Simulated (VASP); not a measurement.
Input for VASP

File KPOINTS:
```
Automatic mesh
0
Gamma
6 6 6
0 0 0
```

### POSCAR
```
HgS
1
    0.0000000000     2.9835000000     2.9835000000
    2.9835000000     0.0000000000     2.9835000000
    2.9835000000     2.9835000000     0.0000000000
Hg S
1 1
Direct
  0.0000000000   0.0000000000   0.0000000000
  0.2500000000   0.2500000000   0.2500000000
```

**INCAR**
```
SYSTEM = HgS
PREC = Accurate
ENCUT = 400
EDIFF = 1E-6
NELM = 100
ALGO = Normal
LREAL = .FALSE.
LASPH = .TRUE.
ISMEAR = 0
SIGMA = 0.05
GGA = PE
LMAXMIX = 6
LWAVE = .FALSE.
LCHARG = .FALSE.
ISIF = 2
ISPIN = 2
MAGMOM = 1.0 1.0 1.0 1.0
```

POTCAR, in this order: Hg S (PBE.64 set). Program: vasp_std.

Task: One choice in this input is risky. Which, and does it do harm here?

Result: The risk: MAGMOM holds more values than there are atoms. Here it does no harm: the run (PBE GGA, plane waves, VASP's PBE PAW potentials (set 64)) converges to the same energy and pressure as with the safe setting.
### OSZICAR
```
       N       E                     dE             d eps       ncg     rms          rms(c)
DAV:   1     0.950186015139E+02    0.95019E+02   -0.76498E+03   920   0.937E+02
DAV:   2    -0.855473116985E+00   -0.95874E+02   -0.90855E+02  1046   0.246E+02
DAV:   3    -0.461471516937E+01   -0.37592E+01   -0.37442E+01  1070   0.498E+01
DAV:   4    -0.464230222558E+01   -0.27587E-01   -0.27583E-01  1076   0.434E+00
DAV:   5    -0.464269757994E+01   -0.39535E-03   -0.39535E-03  1118   0.510E-01    0.108E+01
DAV:   6    -0.454315014003E+01    0.99547E-01   -0.88499E-01  1262   0.138E+01    0.755E+00
DAV:   7    -0.455048457447E+01   -0.73344E-02   -0.19204E-01   902   0.338E+00    0.418E+00
DAV:   8    -0.455643317119E+01   -0.59486E-02   -0.26180E-02   896   0.166E+00    0.127E+00
DAV:   9    -0.454822216931E+01    0.82110E-02   -0.41531E-03   920   0.559E-01    0.325E-01
DAV:  10    -0.454774494589E+01    0.47722E-03   -0.48194E-04  1052   0.250E-01    0.121E-01
DAV:  11    -0.454780122732E+01   -0.56281E-04   -0.53945E-05   980   0.751E-02    0.748E-02
DAV:  12    -0.454784030834E+01   -0.39081E-04   -0.17928E-05   950   0.349E-02    0.375E-02
DAV:  13    -0.454786137378E+01   -0.21065E-04   -0.21094E-05   932   0.388E-02    0.991E-03
DAV:  14    -0.454786277991E+01   -0.14061E-05   -0.13204E-06   842   0.107E-02    0.294E-03
DAV:  15    -0.454786304246E+01   -0.26255E-06   -0.22775E-07   676   0.351E-03
   1 F= -.45478630E+01 E0= -.45476845E+01  d E =-.357089E-03  mag=    -0.0000
```

The compound is HgS in the zinc blende structure, metacinnabar; cinnabar is the stable form. The cell was not relaxed at this level.
